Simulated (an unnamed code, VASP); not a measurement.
# MgCO2 in VASP and in the unnamed code

```
CELL_PARAMETERS angstrom
3.29452 0.00000 0.00000
-1.64726 2.85314 0.00000
0.00000 0.00000 19.15000
ATOMIC_POSITIONS crystal
Mg 0.33333 0.66667 0.20888
O 0.66667 0.33333 0.20888
O 0.83333 0.00000 0.40209
C 0.83333 0.00000 0.46214
```

Alike in both runs: task single point; functional PBE; dispersion D3(BJ); k mesh 9 × 9 × 1; occupations gaussian, width 0.05 eV; no spin polarisation.

```csv
,VASP,unnamed code
version,VASP 6.6.1,unnamed code
potentials or method,"VASP PAW PBE potentials, release 64 (Mg, O, C)","scalar-relativistic, plane waves, PAW"
plane-wave cutoff (eV),520,420
valence electrons in the cell,18,26
```

|  | VASP | unnamed code | unnamed code less VASP |
| --- | --- | --- | --- |
| gap on the k mesh at the Fermi level (eV) | 1.82 | 1.88 | +0.057 |
| least direct gap on the mesh (eV) | 1.91 | 1.97 | +0.057 |
| rms of the force components (eV/Å) | 0.294 | 0.625 | +0.3311 |

Atom by atom the forces differ by 0.331 eV/Å (rms over components). One of these differences is far larger than is usual between the two programs; its cause wasn't traced. The two sets of potentials don't hold the same shells in valence.

Caveats: the standard files for N, O and F lose accuracy on very short bonds.

Time and hardware:

- unnamed code: 14 s of wall time on 1 thread of an Intel Xeon Platinum 8259CL (Skylake/Cascade Lake), started by `dft run input.yaml --threads 1 --pin off --max-ram 3072MiB --backend cpu --events-out ev --progress --plain --runs-dir out`.

Each run was timed once on a shared host, so it is rough. A run may also have computed things that aren't shown. The unnamed code was a development build. These times show the scale of the cost.
